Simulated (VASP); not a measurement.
Level of theory: vdW-DF2, VASP's PBE PAW potentials (set 64) (plane waves; VASP).

VASP ran on this input.

POSCAR:
```
Sn
1
   -0.0000000000     3.4400126288     3.4400126288
    3.4400126288     0.0000000000     3.4400126288
    3.4400126288     3.4400126288    -0.0000000000
Sn
2
Direct
  1.0000000000   0.0000000000   0.0000000000
  0.2500000000   0.2500000000   0.2500000000
```

### INCAR
```
SYSTEM=Sn
PREC=Accurate; ENCUT=520; LREAL=.FALSE.
LASPH=.TRUE.; ICHARG=11
EDIFF=1E-7; NELM=100; ALGO=Normal
LMAXMIX=4
ISMEAR=0; SIGMA=0.05
GGA=ML; LUSE_VDW=.TRUE.; AGGAC=0.0
ZAB_VDW=-1.8867
LWAVE=.FALSE.; LCHARG=.FALSE.; LORBIT=11
```

### KPOINTS
```
k-points along high-symmetry lines
15
Line-mode
Reciprocal
  0.000000   0.000000   0.000000 ! GAMMA
  0.500000   0.000000   0.500000 ! X

  0.500000   0.000000   0.500000 ! X
  0.625000   0.250000   0.625000 ! U

  0.375000   0.375000   0.750000 ! K
  0.000000   0.000000   0.000000 ! GAMMA

  0.000000   0.000000   0.000000 ! GAMMA
  0.500000   0.500000   0.500000 ! L

  0.500000   0.500000   0.500000 ! L
  0.500000   0.250000   0.750000 ! W

  0.500000   0.250000   0.750000 ! W
  0.500000   0.000000   0.500000 ! X
```

POTCAR, in this order: Sn_d (PBE.64 set). Program: vasp_std. Read from the step before: CHGCAR.

The resulting files:

OSZICAR:
```
       N       E                     dE             d eps       ncg     rms          rms(c)
DAV:   1     0.211119365277E+03    0.21112E+03   -0.14994E+04  3244   0.208E+03
DAV:   2     0.201185701645E+02   -0.19100E+03   -0.18907E+03  3258   0.425E+02
DAV:   3     0.938719524330E+00   -0.19180E+02   -0.18988E+02  3674   0.144E+02
DAV:   4     0.268248994796E+00   -0.67047E+00   -0.66375E+00  3566   0.285E+01
DAV:   5     0.240080969274E+00   -0.28168E-01   -0.28162E-01  4430   0.553E+00
DAV:   6     0.239374800118E+00   -0.70617E-03   -0.70616E-03  3804   0.722E-01
DAV:   7     0.239332496526E+00   -0.42304E-04   -0.42304E-04  4598   0.151E-01
DAV:   8     0.239331339004E+00   -0.11575E-05   -0.11576E-05  3924   0.215E-02
DAV:   9     0.239331323343E+00   -0.15661E-07   -0.16065E-07  2360   0.342E-03
   1 F= 0.23933132E+00 E0= 0.24112757E+00  d E =-.359250E-02
```

OUTCAR:
```
 val. band max:        4.0220204550   @ k =   0.0268   0.0268   0.0536

 cond. band min:       4.0310123770   @ k =   0.0357   0.0000   0.0357



 k-point     1 :       0.0000    0.0000    0.0000
  band No.  band energies     occupation
      1     -17.4914      2.00000
      2     -17.4914      2.00000
      3     -17.4914      2.00000
      4     -17.4484      2.00000
      5     -17.4484      2.00000
      6     -17.2621      2.00000
      7     -17.2621      2.00000
      8     -17.2617      2.00000
      9     -17.2617      2.00000
     10     -17.2617      2.00000
     11      -5.6277      2.00000
     12       1.9266      2.00000
     13       4.0926      0.07238
     14       4.0926      0.07238
     15       4.0926      0.07235
     16       6.0706      0.00000
     17       6.0706      0.00000
     18       6.0706      0.00000

 k-point     2 :       0.0357    0.0000    0.0357
  band No.  band energies     occupation
      1     -17.4918      2.00000
      2     -17.4918      2.00000
      3     -17.4918      2.00000
      4     -17.4478      2.00000
      5     -17.4468      2.00000
      6     -17.2699      2.00000
      7     -17.2627      2.00000
      8     -17.2611      2.00000
      9     -17.2611      2.00000
     10     -17.2554      2.00000
     11      -5.6141      2.00000
     12       1.8275      2.00000
     13       4.0310      0.95701
     14       4.0310      0.95689
     15       4.1867      0.00001
     16       6.0254      0.00000
     17       6.1495      0.00000
     18       6.1495      0.00000

 k-point     3 :       0.0714    0.0000    0.0714
  band No.  band energies     occupation
      1     -17.4932      2.00000
      2     -17.4932      2.00000
      3     -17.4927      2.00000
      4     -17.4460      2.00000
      5     -17.4422      2.00000
      6     -17.2791      2.00000
      7     -17.2644      2.00000
      8     -17.2593      2.00000
      9     -17.2593      2.00000
     10     -17.2503      2.00000
...
```

The density is held fixed in this step, so its total energy and stress have no physical meaning. Unless said otherwise, spin-orbit coupling is left out, though it shifts the bands of the heavy elements here.

The compound is Sn in the diamond structure, grey tin, stable below 13 °C. It was relaxed first, which changed the volume by +19 %. The valence and conduction band edges printed in OUTCAR don't bound a real gap: bands 13 to 15 meet at Γ and are partly filled, so the gap is zero at this level.
